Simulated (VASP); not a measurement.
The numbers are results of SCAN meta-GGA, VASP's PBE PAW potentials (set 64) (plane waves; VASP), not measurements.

VASP input:

POSCAR:
```
Ge
1
    0.0000000000     2.8290000000     2.8290000000
    2.8290000000     0.0000000000     2.8290000000
    2.8290000000     2.8290000000     0.0000000000
Ge
2
Direct
  0.0000000000   0.0000000000   0.0000000000
  0.2500000000   0.2500000000   0.2500000000
```

**KPOINTS**
```
K-points
0
Gamma
 7 7 7
```

**INCAR**
```
! general
SYSTEM   =  Ge
PREC     =  Accurate
ENCUT    =  520
LREAL    =  F
LASPH    =  T

! electronic loop
EDIFF    =  1E-6
NELM     =  100
ALGO     =  Normal
LMAXMIX  =  4
LMIXTAU  =  T

! smearing
ISMEAR   =  0
SIGMA    =  0.05

! functional
METAGGA  =  SCAN

! ions
IBRION   =  2
NSW      =  60
ISIF     =  3
EDIFFG   =  -0.01

! output
LWAVE    =  F
LCHARG   =  F
```

POTCAR, in this order: Ge_d (PBE.64 set). Program: vasp_std.

Question: Predict the energy per atom (σ→0), band gap (on the k-mesh).

Answer: 
* **energy per atom (σ→0)**: -19.047 eV/atom
* **band gap (on the k-mesh)**: 0.17 eV

### OSZICAR
```
...
DAV:  21    -0.380948663409E+02    0.36290E-04   -0.36891E-05   734   0.713E-02    0.836E-03
DAV:  22    -0.380948684018E+02   -0.20608E-05   -0.15914E-06   606   0.128E-02    0.849E-03
DAV:  23    -0.380948718621E+02   -0.34603E-05   -0.42255E-06   564   0.255E-02    0.944E-03
DAV:  24    -0.380948533621E+02    0.18500E-04   -0.41566E-05   720   0.801E-02    0.266E-03
DAV:  25    -0.380948567796E+02   -0.34175E-05   -0.45635E-06   560   0.221E-02    0.342E-03
DAV:  26    -0.380948545750E+02    0.22046E-05   -0.13630E-06   576   0.132E-02    0.248E-03
DAV:  27    -0.380948536889E+02    0.88612E-06   -0.22045E-06   574   0.186E-02
   1 F= -.38094854E+02 E0= -.38094846E+02  d E =-.380949E+02
```

The compound is Ge in the diamond structure. The relaxation stopped at its first step, as the starting cell already met the criterion. The gap is the direct one at Γ, without spin-orbit coupling; the 7×7×7 mesh misses L, where germanium's real conduction-band minimum lies.
